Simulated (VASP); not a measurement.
Calculation: PBEsol GGA, VASP's PBE PAW potentials (set 64) (plane waves; VASP).

Input for VASP

**KPOINTS**
```
Automatic mesh
0
Gamma
14 14 14
0 0 0
```

**INCAR**
```
# general
SYSTEM =TaC
PREC   =Accurate
ENCUT  =520
LREAL  =.False.
LASPH  =.True.

# electronic loop
EDIFF  =1E-7
NELM   =100
ALGO   =Normal
LMAXMIX=6

# smearing
ISMEAR =1
SIGMA  =0.1

# functional
GGA    =PS

# ions
ISIF   =2

# output
LWAVE  =.False.
LCHARG =.False.
```

**POSCAR**
```
TaC
1
    0.0000000000     2.1763580018     2.1763580018
    2.1763580018     0.0000000000     2.1763580018
    2.1763580018     2.1763580018     0.0000000000
Ta C
1 1
Direct
  0.0000000000   0.0000000000   0.0000000000
  0.5000000000   0.5000000000   0.5000000000
```

POTCAR, in this order: Ta_pv C (PBE.64 set). Program: vasp_std.

Output

File OSZICAR:
```
       N       E                     dE             d eps       ncg     rms          rms(c)
DAV:   1     0.789995966097E+02    0.79000E+02   -0.83320E+03  2288   0.135E+03
DAV:   2    -0.234424896785E+02   -0.10244E+03   -0.98251E+02  2647   0.328E+02
DAV:   3    -0.266248561908E+02   -0.31824E+01   -0.31214E+01  2912   0.510E+01
DAV:   4    -0.266664536466E+02   -0.41597E-01   -0.41464E-01  2596   0.540E+00
DAV:   5    -0.266672250049E+02   -0.77136E-03   -0.77114E-03  2939   0.510E-01    0.291E+01
DAV:   6    -0.235077981664E+02    0.31594E+01   -0.13623E+01  2471   0.309E+01    0.118E+01
DAV:   7    -0.234516637085E+02    0.56134E-01   -0.25945E-01  2486   0.487E+00    0.672E+00
DAV:   8    -0.234234520310E+02    0.28212E-01   -0.49945E-02  2456   0.201E+00    0.312E-01
DAV:   9    -0.234225979103E+02    0.85412E-03   -0.66432E-03  2610   0.543E-01    0.148E-01
DAV:  10    -0.234224387050E+02    0.15921E-03   -0.96727E-04  2560   0.325E-01    0.237E-02
DAV:  11    -0.234224318906E+02    0.68144E-05   -0.29732E-05  2668   0.646E-02    0.154E-02
DAV:  12    -0.234224307654E+02    0.11252E-05   -0.38393E-06  2659   0.214E-02    0.513E-03
DAV:  13    -0.234224306909E+02    0.74435E-07   -0.12503E-07  1501   0.467E-03
   1 F= -.23422431E+02 E0= -.23422419E+02  d E =-.355697E-04
```

### OUTCAR
```
------------------------ aborting loop because EDIFF is reached ----------------------------------------
  FORCE on cell =-STRESS in cart. coord.  units (eV):
  Direction    XX          YY          ZZ          XY          YZ          ZX
  --------------------------------------------------------------------------------------
  Total        3.1245360      3.1245360      3.1245360     -0.0000000      0.0000000      0.0000000
  in kB      242.8147722    242.8147722    242.8147722     -0.0000000      0.0000000      0.0000000
  external PRESSURE =     242.8147722 kB  Pullay stress =       0.0000000 kB
  volume of cell :       20.62
      direct lattice vectors                 reciprocal lattice vectors
     0.000000000  2.176358002  2.176358002    -0.229741614  0.229741614  0.229741614
     2.176358002  0.000000000  2.176358002     0.229741614 -0.229741614  0.229741614
     2.176358002  2.176358002  0.000000000     0.229741614  0.229741614 -0.229741614
  FREE ENERGIE OF THE ION-ELECTRON SYSTEM (eV)
  ---------------------------------------------------
  free  energy   TOTEN  =       -23.4224306909 eV

  energy  without entropy=      -23.4223951212  energy(sigma->0) =      -23.42241883
```
(Selected blocks of OUTCAR.)

OUTCAR:
```
 val. band max:        9.0107291295   @ k =  -0.2143   0.1429   0.0000

 cond. band min:       9.0819324762   @ k =   0.1429   0.0714   0.0000


 Fermi energy:         9.0606615500

 k-point     1 :       0.0000    0.0000    0.0000
  band No.  band energies     occupation
      1     -25.8105      2.00000
      2     -25.8105      2.00000
      3     -25.8105      2.00000
      4      -6.3213      2.00000
      5       7.4700      2.00000
      6       7.4700      2.00000
      7       7.4700      2.00000
      8       8.4723      2.00000
      9       8.4723      2.00000
     10       8.4723      2.00000
     11       9.6846     -0.00000

 k-point     2 :       0.0714    0.0000    0.0000
  band No.  band energies     occupation
      1     -25.8607      2.00000
      2     -25.8153      2.00000
      3     -25.8153      2.00000
      4      -6.1596      2.00000
      5       6.7194      2.00000
      6       7.1251      2.00000
      7       7.1251      2.00000
      8       8.0257      2.00000
      9       8.0257      2.00000
     10       8.9204      2.06336
     11      10.7907     -0.00000

 k-point     3 :       0.1429    0.0000    0.0000
  band No.  band energies     occupation
      1     -25.9989      2.00000
      2     -25.8287      2.00000
      3     -25.8287      2.00000
      4      -5.6932      2.00000
      5       5.4658      2.00000
      6       6.0396      2.00000
      7       6.0396      2.00000
      8       8.3274      2.00000
      9       8.3274      2.00000
     10       9.4135     -0.00001
     11      12.4986      0.00000

 k-point     4 :       0.2143    0.0000    0.0000
  band No.  band energies     occupation
      1     -26.1927      2.00000
      2     -25.8479      2.00000
      3     -25.8479      2.00000
      4      -4.9736      2.00000
      5       4.1329      2.00000
      6       5.0092      2.00000
      7       5.0092      2.00000
      8       8.9942      1.89398
      9       8.9942      1.89398
...
```

Unless said otherwise, spin-orbit coupling is left out, though it shifts the bands of the heavy elements here.

The compound is TaC in the rock salt structure. This cell is one point of a volume scan, at 0.94 of the reference volume. The electron count is odd and the run is not spin-polarised, which forces a metal.
